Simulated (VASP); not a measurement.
Calculation: LDA (Ceperley-Alder, Perdew-Zunger), VASP's LDA PAW potentials (set 64) (plane waves; VASP 6.6.1).

VASP ran on this input.

**POSCAR**
```
BAs
1.0
  3.4226046517   0.0000000000   0.0000000000
  0.0000000000   3.3554947566   0.0000000000
  0.0000000000   0.0000000000   4.7140786813
B As
2 2
direct
  0.0000000000   1.0000000000   0.0009163689
  0.5000000000   0.5000000000   0.5009163689
  0.5000000000   0.0000000000   0.2490836311
  0.0000000000   0.5000000000   0.7490836311
```

INCAR:
```
ALGO=Normal
EDIFF=1E-6
EDIFFG=-0.01
ENCUT=620
IBRION=2
ISIF=3
ISMEAR=0
LASPH=T
LATTICE_CONSTRAINTS=.FALSE. .FALSE. .TRUE.
LCHARG=F
LMAXMIX=4
LREAL=F
LWAVE=F
NELM=100
NSW=30
PREC=Accurate
SIGMA=0.05
SYSTEM=BAs
```

File KPOINTS:
```
Automatic mesh
0
gamma
  7 7 5
0 0 0
```

POTCAR, in this order: B As (LDA.64 set). Program: vasp_std.

The resulting files:

File OSZICAR:
```
       N       E                     dE             d eps       ncg     rms          rms(c)
DAV:   1     0.515260054638E+02    0.51526E+02   -0.77392E+03  1152   0.135E+03
DAV:   2    -0.236638459463E+02   -0.75190E+02   -0.69321E+02  1588   0.187E+02
DAV:   3    -0.272598363572E+02   -0.35960E+01   -0.35651E+01  1512   0.437E+01
DAV:   4    -0.273044763841E+02   -0.44640E-01   -0.44564E-01  1432   0.469E+00
DAV:   5    -0.273056251304E+02   -0.11487E-02   -0.11481E-02  1516   0.559E-01    0.717E+00
DAV:   6    -0.260170510763E+02    0.12886E+01   -0.25807E+00  1364   0.966E+00    0.345E+00
DAV:   7    -0.258568645379E+02    0.16019E+00   -0.39068E-01  1620   0.390E+00    0.121E+00
DAV:   8    -0.258300883960E+02    0.26776E-01   -0.40758E-02  1420   0.139E+00    0.181E-01
DAV:   9    -0.258299506190E+02    0.13778E-03   -0.17661E-03  1440   0.325E-01    0.686E-02
DAV:  10    -0.258299669202E+02   -0.16301E-04   -0.38352E-04  1416   0.112E-01    0.304E-02
DAV:  11    -0.258299581737E+02    0.87465E-05   -0.49101E-05  1464   0.509E-02    0.146E-02
DAV:  12    -0.258299580042E+02    0.16949E-06   -0.27334E-06  1308   0.118E-02
   1 F= -.25829958E+02 E0= -.25829958E+02  d E =-.258300E+02
```

### OUTCAR
```
------------------------ aborting loop because EDIFF is reached ----------------------------------------
  FORCE on cell =-STRESS in cart. coord.  units (eV):
  Direction    XX          YY          ZZ          XY          YZ          ZX
  --------------------------------------------------------------------------------------
  Total       -2.0669017     -0.0960069     -0.0033837      0.0000000      0.0000000      0.0000000
  in kB      -61.1674354     -2.8412058     -0.1001370      0.0000000      0.0000000      0.0000000
  external PRESSURE =     -21.3695927 kB  Pullay stress =       0.0000000 kB
  volume of cell :       54.14
      direct lattice vectors                 reciprocal lattice vectors
     3.422604652  0.000000000  0.000000000     0.292175142  0.000000000  0.000000000
     0.000000000  3.355494757  0.000000000     0.000000000  0.298018645  0.000000000
     0.000000000  0.000000000  4.714078681     0.000000000  0.000000000  0.212130528
  FREE ENERGIE OF THE ION-ELECTRON SYSTEM (eV)
  ---------------------------------------------------
  free  energy   TOTEN  =       -25.8299580042 eV

  energy  without entropy=      -25.8299580042  energy(sigma->0) =      -25.82995800

 reached required accuracy - stopping structural energy minimisation
```
(Selected blocks of OUTCAR.)

The compound is BAs in the zinc blende structure. This cell is a film held at an in-plane strain of +2 % and +0 %.
